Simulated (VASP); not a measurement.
Consider the following.

```
CELL_PARAMETERS angstrom
      0.00000     3.00699     3.00699
      3.00699     0.00000     3.00699
      3.00699     3.00699     0.00000
ATOMIC_POSITIONS crystal
  Eu 0.00000 0.00000 0.00000
  S  0.50000 0.50000 0.50000
```

Calculation: RPBE GGA, VASP's PBE PAW potentials (set 64) (plane waves; VASP). Run with 520 eV cut-off, 8×8×8 Γ-centred mesh, Gaussian smearing of 0.050 eV, potentials Eu_2 S.

The 4f electrons are frozen in the core of the lanthanide potential, so 4f levels, which can set the real gap, and their magnetism are missing.

Question: Give the stress tensor in GPa (positive for a compressed cell).

Answer: 
```
-1.42   0.00   0.00
 0.00  -1.42   0.00
 0.00   0.00  -1.42
```
The pressure is its mean diagonal, -1.42 GPa.

The compound is EuS in the rock salt structure. This cell is one point of a volume scan, at 1.03 of the reference volume.
